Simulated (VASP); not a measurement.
VASP runs on Re (hcp) share one base input (PBE GGA, plane waves, VASP's PBE PAW potentials (set 64)) and change the settings named in each case.

**KPOINTS**
```
Automatic mesh
0
G
 14 14 8
0 0 0
```

### INCAR
```
SYSTEM=Re
PREC=Accurate; ENCUT=400; LREAL=F
LASPH=T
EDIFF=1E-6; NELM=100; ALGO=Normal
LMAXMIX=6
ISMEAR=1; SIGMA=0.1
GGA=PE
ISIF=2
LWAVE=F; LCHARG=F
```

File POSCAR:
```
Re
1
    1.3497720000    -2.3483580000     0.0000000000
    1.3497720000     2.3483580000     0.0000000000
    0.0000000000     0.0000000000     4.4494970000
Re
2
Direct
  0.3333330000   0.6666670000   0.2500000000
  0.6829170000   0.3495830000   0.7500000000
```

POTCAR, in this order: Re (PBE.64 set). Program: vasp_std.

| change | E(σ→0) (eV/atom) | pressure (GPa) | largest force (eV/Å) |
|---|---|---|---|
| base run | -12.3593 | 24.37 | 0.246 |
| ENCUT = 520, POTCAR Re_pv (PBE.64 set) | -12.3137 | ? | ? |
| ENCUT = 520 | -12.3604 | 24.39 | 0.247 |
| ENCUT = 800 | -12.3613 | 24.57 | 0.247 |

### Question
What belongs in the gaps?

### Answer

- ENCUT = 520, POTCAR Re_pv (PBE.64 set), pressure (GPa): 27.35
- ENCUT = 520, POTCAR Re_pv (PBE.64 set), largest force (eV/Å): 0.257

Energies of different potentials or functionals have different zeros. Unless said otherwise, spin-orbit coupling is left out, though it shifts the bands of the heavy elements here. The base run's pressure lies -0.20 GPa from that at 800 eV (Pulay error).

Left out are runs that ran out of time, are held back, or changed the cell or the kind of run, fixed moments of cells without a moment, rows past the twelfth, gaps on odd meshes, pressures of charged cells and columns that move by less than the noise.

The compound is Re in the hcp structure. The cell was not relaxed at this level, it is distorted from the ideal structure.
